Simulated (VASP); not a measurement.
Method: PBE GGA, VASP's PBE PAW potentials (set 64) (plane waves; VASP).

Input for VASP

### INCAR
```
ENCUT=480   # plane-wave cut-off (eV)
LREAL=.False.   # projection in real space or not
NELM=100
LWAVE=.False.
ISMEAR=0
LCHARG=.False.
ALGO=Normal   # blocked Davidson
PREC=Accurate
LASPH=.True.
LMAXMIX=4
GGA=PE   # PBE
SIGMA=0.05   # width (eV)
SYSTEM=TlBr
EDIFF=1E-7   # SCF stop (eV)
ISIF=2   # forces and stress, cell fixed
```

**POSCAR**
```
TlBr
4.0457280
  0.9999999667   0.0000000000   0.0000000000
  0.0000000000   0.9999999667   0.0000000000
  0.0000000000   0.0000000000   0.9999999667
Tl Br
1 1
Cartesian
  0.0000000000   0.0247174304   0.0000000000
  0.4999999834   0.4999999834   0.4999999834
```

### KPOINTS
```
Automatic mesh
0
Gamma
6 6 6
0 0 0
```

POTCAR, in this order: Tl_d Br (PBE.64 set). Program: vasp_std.

**Question.** Predict the energy per atom (σ→0).

**Answer.** 
| Quantity | Value |
|---|---|
| energy per atom (σ→0) | -2.772 eV/atom |

File OSZICAR:
```
...
DAV:   7    -0.554398855435E+01    0.28768E-01   -0.15755E-01  1150   0.190E+00    0.837E-01
DAV:   8    -0.554482645811E+01   -0.83790E-03   -0.19557E-02  1228   0.101E+00    0.139E-01
DAV:   9    -0.554458296581E+01    0.24349E-03   -0.17817E-03  1312   0.240E-01    0.809E-02
DAV:  10    -0.554474563777E+01   -0.16267E-03   -0.40471E-04  1144   0.113E-01    0.240E-02
DAV:  11    -0.554474053496E+01    0.51028E-05   -0.49883E-05  1258   0.506E-02    0.555E-03
DAV:  12    -0.554474145732E+01   -0.92236E-06   -0.37644E-06  1234   0.128E-02    0.218E-03
DAV:  13    -0.554474153340E+01   -0.76078E-07   -0.21408E-07  1224   0.310E-03
   1 F= -.55447415E+01 E0= -.55447415E+01  d E =-.785073E-11
```

The compound is TlBr in the CsCl type structure. This cell was strained or had an atom moved on purpose.
